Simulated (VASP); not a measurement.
Here is the system:

```xyz
5
Lattice="4.5130 0.0000 0.0000 -2.2565 3.9083 0.0000 0.0000 0.0000 5.2673" Properties=species:S:1:pos:R:3 pbc="T T T"
Na     0.0000     2.6056     3.7931
Na     2.2565     1.3028     1.4742
Pd     0.0000     0.0000     0.0000
C      0.0000     0.0000     3.2678
C      0.0000     0.0000     1.9995
```

Calculation: PBE GGA, VASP's PBE PAW potentials (set 64) (plane waves; VASP). Settings: 500 eV cut-off, Gaussian smearing of 0.050 eV, potentials Na_pv Pd C.

Problem. What does the run give for the band gap (along the path) with the smallest direct gap where there is one?

Solution. 
```
Property                                Value
------------------------------------  -------
band gap (along the path)             0.83 eV
smallest direct gap (along the path)  0.89 eV
```

The absolute energy has meaning only against runs of the same code, potentials and settings.

The structure comes from a computed database's Na2PdC2 entry (P-3m1); how it stands against other phases isn't given here. It was relaxed first.
